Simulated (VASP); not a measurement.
Data:

```
TaSi2
1.0
    4.76491     0.00000     0.00000
   -2.38246     4.12653     0.00000
    0.00000     0.00000     6.55373
Ta Si
3 6
Direct
  0.50000   0.00000   0.00000
  0.50000   0.50000   0.33333
  0.00000   0.50000   0.66667
  0.15923   0.31847   0.00000
  0.84077   0.15923   0.33333
  0.68153   0.84077   0.66667
  0.84077   0.68153   0.00000
  0.15923   0.84077   0.33333
  0.31847   0.15923   0.66667
```

Level of theory: PBEsol GGA, VASP's PBE PAW potentials (set 64) (plane waves; VASP). Settings: 400 eV cut-off, 10×10×6 Γ-centred mesh, tetrahedra with Blöchl corrections, potentials Ta_pv Si.

Unless said otherwise, spin-orbit coupling is left out, though it shifts the bands of the heavy elements here.

**Question.** Tabulate the total density of states (states/eV per cell) against energy (eV; zero at the valence-band maximum or, without a gap, the Fermi level).

**Answer.** 
| E (eV) | DOS (states/eV) |
|---|---|
| -9.93 | 2.10 |
| -9.63 | 2.00 |
| -9.24 | 2.15 |
| -8.95 | 2.96 |
| -8.55 | 1.52 |
| -8.26 | 1.60 |
| -7.87 | 2.66 |
| -7.57 | 1.92 |
| -7.18 | 2.85 |
| -6.89 | 2.60 |
| -6.50 | 1.44 |
| -6.20 | 1.64 |
| -5.81 | 3.74 |
| -5.51 | 2.64 |
| -5.12 | 2.07 |
| -4.83 | 3.35 |
| -4.43 | 3.62 |
| -4.14 | 2.96 |
| -3.75 | 2.88 |
| -3.45 | 4.20 |
| -3.06 | 5.01 |
| -2.77 | 7.47 |
| -2.38 | 11.5 |
| -2.08 | 14.4 |
| -1.69 | 5.94 |
| -1.39 | 4.06 |
| -1.00 | 2.51 |
| -0.71 | 1.66 |
| -0.32 | 1.74 |
| -0.02 | 3.26 |
| 0.37 | 1.85 |
| 0.67 | 2.25 |
| 1.06 | 2.23 |
| 1.35 | 3.54 |
| 1.75 | 3.01 |
| 2.04 | 5.22 |

The table stops near 2 eV because the run held only 34 bands, too few for the density of states at higher energies.

Within 2 eV below the Fermi level the largest weight inside VASP's projection spheres is Ta d, then Si p.

The structure was generated: TaSi2 was put into the CrSi2 type (P6_222), which need not be its known phase. It was relaxed first. The electron count is odd and the run is not spin-polarised, which forces a metal.
